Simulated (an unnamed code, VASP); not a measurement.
**BN: VASP beside the unnamed code**

Aim: how closely do two programs agree when they are given the same cell, functional and k mesh? The cell is taken from a series of runs on this material, whose earlier steps may have relaxed, scaled, displaced or heated it; both programs get it as it stands.

Method: plane waves, with VASP 6.6.1 beside it; r2SCAN, in the unnamed code.

### Step 1. The structure

Symmetry: P6_3mc, No. 186, hexagonal system. Conventional cell: a = 2.550 Å, b = 2.550 Å, c = 16.800 Å, α = 90.00°, β = 90.00°, γ = 120.00°. Nearest to N lie 4 B at 1.56 to 1.58 Å. N has 4 B at 1.56 to 1.58 Å nearest. Nearest to N lie 4 B at 1.56 to 1.57 Å. Nearest to B lie 4 N at 1.56 to 1.58 Å. Nearest to B lie 4 N at 1.56 to 1.58 Å. Farther neighbours and most contacts between anions are not listed.

Structure file:

```xyz
16
Lattice="2.5500 0.0000 0.0000 -1.2750 2.2084 0.0000 0.0000 0.0000 16.8000" Properties=species:S:1:pos:R:3 pbc="T T T"
N     0.0000    1.4722    1.5750
N     1.2750    0.7361    3.6750
N     0.0000    0.0000    5.7750
N     0.0000    1.4722    7.8750
N     1.2750    0.7361    9.9750
N     0.0000    1.4722   12.0750
N     0.0000    0.0000   14.1750
N     1.2750    0.7361   16.2750
B     0.0000    1.4722    0.0000
B     1.2750    0.7361    2.1000
B     0.0000    0.0000    4.2000
B     0.0000    1.4722    6.3000
B     1.2750    0.7361    8.4000
B     0.0000    1.4722   10.5000
B     0.0000    0.0000   12.6000
B     1.2750    0.7361   14.7000
```

### Step 2. VASP: relaxation of cell and atoms, r2SCAN

The relaxed volume is the usual yardstick between codes: in a stiff, nearly cubic crystal its relative difference is about their pressure difference at one cell divided by the bulk modulus.

Lines of VASP's logs that name or quote its potential files are left out.

Contents of INCAR:

```
SYSTEM = BN
PREC = Accurate
ENCUT = 660
EDIFF = 1E-07
NELM = 120
ISMEAR = -1
SIGMA = 0.02
LREAL = .FALSE.
ALGO = Normal
METAGGA = R2SCAN
LASPH = .TRUE.
NBANDS = 48
LORBIT = 11
LWAVE = .FALSE.
LCHARG = .FALSE.
ISIF = 3
IBRION = 2
NSW = 80
EDIFFG = -0.005
GGA_COMPAT = .FALSE.
NELMIN = 4
EFERMI = MIDGAP
LMIXTAU = .TRUE.
KPAR = 4
```

Contents of POSCAR:

```
BN
1.0
    2.5500000000      0.0000000000      0.0000000000
   -1.2750000000      2.2083647800      0.0000000000
    0.0000000000      0.0000000000     16.8000000000
N B
8 8
Direct
    0.3333333300      0.6666666700      0.0937500000
    0.6666666700      0.3333333300      0.2187500000
    0.0000000000      0.0000000000      0.3437500000
    0.3333333300      0.6666666700      0.4687500000
    0.6666666700      0.3333333300      0.5937500000
    0.3333333300      0.6666666700      0.7187500000
    0.0000000000      0.0000000000      0.8437500000
    0.6666666700      0.3333333300      0.9687500000
    0.3333333300      0.6666666700      0.0000000000
    0.6666666700      0.3333333300      0.1250000000
    0.0000000000      0.0000000000      0.2500000000
    0.3333333300      0.6666666700      0.3750000000
    0.6666666700      0.3333333300      0.5000000000
    0.3333333300      0.6666666700      0.6250000000
    0.0000000000      0.0000000000      0.7500000000
    0.6666666700      0.3333333300      0.8750000000
```

Contents of KPOINTS:

```
Automatic mesh
0
Gamma
13 13 2
0 0 0
```

PAW data sets: N and B (PBE family, release 64).

Command:

```
$ mpirun -np 4 vasp_std
```

Numbers of over 12 decimals in the logs are rounded to 6 here.

Output:

```text
[banner, memory and clock lines left out]
running    4 mpi-ranks, on    1 nodes
 distrk:  each k-point on    1 cores,    4 groups
 distr:  one band on    1 cores,    1 groups

 POSCAR found type information on POSCAR N B
 POSCAR found :  2 types and      16 ions
|                                                                             |
|               ----> ADVICE to this user running VASP <----                  |
|                                                                             |
|     You enforced a specific xc type in the INCAR file but a different       |
|     [... a line on the potential file left out ...]
|     I HOPE YOU KNOW WHAT YOU ARE DOING!                                     |
|                                                                             |

 LDA part: xc-table for (None), standard interpolation
 POSCAR, INCAR and KPOINTS ok, starting setup
 FFT: planning ... GRIDC
 FFT: planning ... GRID_SOFT
 FFT: planning ... GRID
 WAVECAR not read
 entering main loop
       N       E                     dE             d eps       ncg     rms          rms(c)
DAV:   1     0.292255528294E+03    0.29226E+03   -0.40235E+04  4032   0.164E+03
DAV:   2    -0.158784214299E+03   -0.45104E+03   -0.42646E+03  5088   0.390E+02
DAV:   3    -0.179022606256E+03   -0.20238E+02   -0.20103E+02  5344   0.830E+01
DAV:   4    -0.179273597448E+03   -0.25099E+00   -0.25029E+00  5320   0.948E+00
DAV:   5    -0.179278316964E+03   -0.47195E-02   -0.47147E-02  5168   0.119E+00    0.187E+01
DAV:   6    -0.165021743547E+03    0.14257E+02   -0.16048E+01  4960   0.179E+01    0.994E+00
DAV:   7    -0.160465761033E+03    0.45560E+01   -0.20146E+00  4856   0.855E+00    0.476E+00
DAV:   8    -0.163972296566E+03   -0.35065E+01   -0.12901E+00  4528   0.827E+00    0.358E+00
DAV:   9    -0.161194995629E+03    0.27773E+01   -0.42286E-01  4808   0.472E+00    0.949E-01
DAV:  10    -0.151952358298E+03    0.92426E+01   -0.87746E-01  4184   0.618E+00    0.389E-01
DAV:  11    -0.151164940092E+03    0.78742E+00   -0.15608E-01  4712   0.292E+00    0.328E-01
DAV:  12    -0.151381617587E+03   -0.21668E+00   -0.94259E-02  4416   0.211E+00    0.202E-01
DAV:  13    -0.153248931238E+03   -0.18673E+01   -0.44961E-01  4352   0.369E+00    0.322E-01
DAV:  14    -0.153326818436E+03   -0.77887E-01   -0.33279E-02  5096   0.118E+00    0.355E-01
[...]
DAV:  25    -0.153326082509E+03   -0.44490E-05   -0.56634E-07  4696   0.515E-03    0.106E-02
DAV:  26    -0.153326082289E+03    0.22027E-06   -0.60009E-08  2944   0.150E-03    0.889E-03
DAV:  27    -0.153326081787E+03    0.50192E-06   -0.81528E-07  5032   0.441E-03    0.168E-03
DAV:  28    -0.153326083150E+03   -0.13627E-05   -0.91479E-08  2880   0.215E-03    0.155E-03
DAV:  29    -0.153326082378E+03    0.77213E-06   -0.27504E-08  2768   0.121E-03    0.142E-03
DAV:  30    -0.153326082987E+03   -0.60908E-06   -0.81085E-08  2744   0.174E-03    0.397E-04
DAV:  31    -0.153326082841E+03    0.14581E-06   -0.35293E-08  2704   0.912E-04    0.315E-04
DAV:  32    -0.153326082898E+03   -0.56871E-07   -0.70390E-09  2680   0.563E-04
   1 F= -.15332608E+03 E0= -.15332608E+03  d E =-.153326E+03
[... from here on, the cycles between the ionic steps are left out ...]
   3 F= -.15333469E+03 E0= -.15333469E+03  d E =-.860862E-02
   4 F= -.15333518E+03 E0= -.15333518E+03  d E =-.485359E-03
   5 F= -.15333528E+03 E0= -.15333528E+03  d E =-.591749E-03
   6 F= -.15333534E+03 E0= -.15333534E+03  d E =-.604454E-04
   7 F= -.15333541E+03 E0= -.15333541E+03  d E =-.126505E-03
   8 F= -.15333541E+03 E0= -.15333541E+03  d E =-.416730E-05
 trial-energy change:   -0.000004  1 .order   -0.000004   -0.000038    0.000031
 step:   0.4405(harm=  0.4405)  dis= 0.00029  next Energy=  -153.335420 (dE=-0.106E-04)
 bond charge predicted
       N       E                     dE             d eps       ncg     rms          rms(c)
DAV:   1    -0.153335421293E+03   -0.72694E-05   -0.52128E-04  4112   0.115E-01    0.844E-03
DAV:   2    -0.153335419320E+03    0.19729E-05   -0.14253E-05  5376   0.211E-02    0.510E-03
DAV:   3    -0.153335421472E+03   -0.21521E-05   -0.11255E-06  5408   0.738E-03    0.229E-03
DAV:   4    -0.153335418727E+03    0.27445E-05   -0.46573E-07  4904   0.430E-03    0.100E-03
DAV:   5    -0.153335421919E+03   -0.31913E-05   -0.20296E-07  3656   0.340E-03    0.381E-04
DAV:   6    -0.153335419884E+03    0.20342E-05   -0.64405E-08  3016   0.181E-03    0.204E-04
DAV:   7    -0.153335420864E+03   -0.97937E-06   -0.11248E-08  2832   0.708E-04    0.124E-04
DAV:   8    -0.153335420428E+03    0.43585E-06   -0.27306E-09  2680   0.350E-04    0.776E-05
DAV:   9    -0.153335420764E+03   -0.33639E-06   -0.13933E-09  2536   0.284E-04    0.309E-05
DAV:  10    -0.153335420572E+03    0.19203E-06   -0.84623E-10  2400   0.204E-04    0.161E-05
DAV:  11    -0.153335420626E+03   -0.53311E-07   -0.13115E-10  2336   0.724E-05
   9 F= -.15333542E+03 E0= -.15333542E+03  d E =-.108551E-04
 curvature:  -0.24 expect dE=-0.515E-06 dE for cont linesearch -0.173E-11
 trial: gam= 0.04449 g(F)=  0.165E-05 g(S)=  0.468E-06 ort = 0.195E-07 (trialstep = 0.722E+00)
 search vector abs. value=  0.223E-05
 reached required accuracy - stopping structural energy minimisation
```

Parts of OUTCAR (step 2):

```text
ion  position               nearest neighbor table
   1  0.333  0.667  0.094-  10 1.56  10 1.56  10 1.56   9 1.58
   2  0.667  0.333  0.219-  11 1.56  11 1.56  11 1.56  10 1.58
   3  0.000  0.000  0.344-  12 1.56  12 1.56  12 1.56  11 1.58
   4  0.333  0.667  0.469-  13 1.56  13 1.56  13 1.56  12 1.58
   5  0.667  0.333  0.594-  14 1.56  14 1.56  14 1.56  13 1.58
   6  0.333  0.667  0.719-  15 1.56  15 1.56  15 1.56  14 1.58
   7  0.000  0.000  0.844-  16 1.56  16 1.56  16 1.56  15 1.58
   8  0.667  0.333  0.969-   9 1.56   9 1.56   9 1.56  16 1.58
   9  0.333  0.667  0.000-   8 1.56   8 1.56   8 1.56   1 1.58
  10  0.667  0.333  0.125-   1 1.56   1 1.56   1 1.56   2 1.58
  11  0.000  0.000  0.250-   2 1.56   2 1.56   2 1.56   3 1.58
  12  0.333  0.667  0.375-   3 1.56   3 1.56   3 1.56   4 1.58
  13  0.667  0.333  0.500-   4 1.56   4 1.56   4 1.56   5 1.58
  14  0.333  0.667  0.625-   5 1.56   5 1.56   5 1.56   6 1.58
  15  0.000  0.000  0.750-   6 1.56   6 1.56   6 1.56   7 1.58
  16  0.667  0.333  0.875-   7 1.56   7 1.56   7 1.56   8 1.58

  LATTYP: Found a hexagonal cell.
 ALAT       =     2.5500000000
 C/A-ratio  =     6.5882352941

 Subroutine GETGRP returns: Found 12 space group operations
 (whereof  6 operations were pure point group operations)

The static configuration has the point symmetry C_3v.
 The point group associated with its full space group is C_6v.

 Found     42 irreducible k-points:

   k-points           NKPTS =     42   k-points in BZ     NKDIM =     42   number of bands    NBANDS=     48

   dimension x,y,z NGX =    24 NGY =   24 NGZ =  144
   dimension x,y,z NGXF=    48 NGYF=   48 NGZF=  288

   ENCUT  =  660.0 eV  48.51 Ry    6.96 a.u.   5.34  5.34 35.19*2*pi/ulx,y,z

   NELECT =      64.0000    total number of electrons

 k-points in reciprocal lattice and weights: Automatic mesh
   0.00000000  0.00000000  0.00000000       0.003
   0.07692308  0.00000000  0.00000000       0.018
   0.15384615 -0.00000000  0.00000000       0.018
   0.23076923  0.00000000  0.00000000       0.018
   0.30769231 -0.00000000  0.00000000       0.018
   0.38461538 -0.00000000  0.00000000       0.018
   0.46153846 -0.00000000  0.00000000       0.018
   0.07692308  0.07692308  0.00000000       0.018
   0.15384615  0.07692308  0.00000000       0.036
[...]
0.38461538  0.23076923  0.50000000       0.018
   0.30769231  0.30769231  0.50000000       0.018

 average (electrostatic) potential at core
       1 -63.2255       2 -63.2640       3 -63.2720       4 -63.2986       5 -63.2255
       6 -63.2640       7 -63.2720       8 -63.2986       9 -25.9910      10 -25.9326
      11 -25.9511      12 -25.9629      13 -25.9910      14 -25.9326      15 -25.9511
      16 -25.9629

 E-fermi :  10.0557

 k-point     1 :       0.0000    0.0000    0.0000
  band No.  band energies     occupation
    ...
     28       6.9360      2.00000
     29       6.9360      2.00000
     30       7.2245      2.00000
     31       7.2925      2.00000
     32       7.2925      2.00000
     33      16.6869      0.00000
     34      16.6869      0.00000
     35      16.7904      0.00000
     36      17.1086      0.00000
     37      17.1086      0.00000
    ...

 k-point     2 :       0.0769    0.0000    0.0000
  band No.  band energies     occupation
    ...
     28       6.7237      2.00000
     29       6.7796      2.00000
     30       6.7856      2.00000
     31       7.0985      2.00000
     32       7.1724      2.00000
     33      16.4654      0.00000
     34      16.7718      0.00000
     35      16.8037      0.00000
     36      16.9239      0.00000
     37      17.0602      0.00000
    ...

 k-point     3 :       0.1538   -0.0000    0.0000
  band No.  band energies     occupation
    ...
     28       5.7100      2.00000
     29       6.3284      2.00000
     30       6.3714      2.00000
     31       6.7637      2.00000
     32       6.8226      2.00000
     33      15.7951      0.00000
     34      16.0889      0.00000
     35      16.2599      0.00000
     36      16.9529      0.00000
     37      17.0457      0.00000
    ...

  Total       -0.0088047     -0.0088047     -0.0004133      0.0000000      0.0000000      0.0000000
  in kB       -0.1494212     -0.1494212     -0.0070147      0.0000000      0.0000000      0.0000000
  external PRESSURE =      -0.1019524 kB  Pullay stress =       0.0000000 kB

  energy-cutoff  :      660.00
  volume of cell :       94.41
      direct lattice vectors                 reciprocal lattice vectors
     2.552792533  0.000000000  0.000000000     0.391727877  0.226164195  0.000000000
    -1.276396267  2.210783185 -0.000000000     0.000000000  0.452328391 -0.000000000
    -0.000000000  0.000000000 16.728306885    -0.000000000  0.000000000  0.059778913

 POSITION                                       TOTAL-FORCE (eV/Angst)
 -----------------------------------------------------------------------------------
     -0.00000      1.47386      1.57368        -0.000000      0.000000     -0.000080
      1.27640      0.73693      3.66187         0.000000     -0.000000      0.001240
     -0.00000      0.00000      5.74863         0.000000     -0.000000     -0.001919
     -0.00000      1.47386      7.83453        -0.000000     -0.000000      0.000863
      1.27640      0.73693      9.93783         0.000000     -0.000000     -0.000080
     -0.00000      1.47386     12.02602        -0.000000      0.000000      0.001240
      0.00000      0.00000     14.11279         0.000000     -0.000000     -0.001919
      1.27640      0.73693     16.19869         0.000000      0.000000      0.000863
     -0.00000      1.47386     16.72440         0.000000     -0.000000     -0.002097
      1.27640      0.73693      2.09766        -0.000000      0.000000      0.000668
     -0.00000      0.00000      4.18343        -0.000000     -0.000000     -0.000983
     -0.00000      1.47386      6.26969        -0.000000      0.000000      0.002307
      1.27640      0.73693      8.36024        -0.000000      0.000000     -0.002097
     -0.00000      1.47386     10.46181        -0.000000     -0.000000      0.000668
      0.00000      0.00000     12.54758         0.000000      0.000000     -0.000983
      1.27640      0.73693     14.63384         0.000000     -0.000000      0.002307
 -----------------------------------------------------------------------------------
    total drift:                               -0.000000     -0.000000      0.001144

  FREE ENERGIE OF THE ION-ELECTRON SYSTEM (eV)
  ---------------------------------------------------
  free  energy   TOTEN  =      -153.3354206256 eV

  energy  without entropy=     -153.3354206256  energy(sigma->0) =     -153.33542063

 reached required accuracy - stopping structural energy minimisation

 total charge
# of ion       s       p       d       tot
------------------------------------------
    1        1.225   2.782   0.000   4.007
    2        1.225   2.788   0.000   4.013
    3        1.225   2.788   0.000   4.013
    4        1.225   2.785   0.000   4.011
    5        1.225   2.782   0.000   4.007
    6        1.225   2.788   0.000   4.013
    7        1.225   2.788   0.000   4.013
    8        1.225   2.785   0.000   4.011
    9        0.679   1.332   0.000   2.011
   10        0.681   1.338   0.000   2.018
   11        0.681   1.341   0.000   2.023
   12        0.681   1.342   0.000   2.023
   13        0.679   1.332   0.000   2.011
   14        0.681   1.338   0.000   2.018
   15        0.681   1.341   0.000   2.023
   16        0.681   1.342   0.000   2.023
--------------------------------------------------
tot         15.245  32.991   0.000  48.236

[... 3 further parts left out ...]
```

The gap is read on the k-mesh alone, so it is an upper bound where the band edges lie off the mesh. The PAW data sets were made with PBE, which is usual practice but a small mismatch for other functionals. The run keeps the 12 symmetry operations of its start, so it cannot find a distortion of lower symmetry.

[end of part 1 of 2]

[Lines on the potential files, build, host, timing and source positions are cut from VASP's logs without a mark.]

[Logs are printed without paths, hosts, clocks, repeated set-up lines and the standing remarks that a program may print on its own settings, such as how far it seeks lower states.]

[Hosts, paths, dates, database ids (printed as entryN), source tags and the programs' standing remarks are cut or masked in the printed files.]

[VASP runs that did not converge can be left out without a line of their own.]
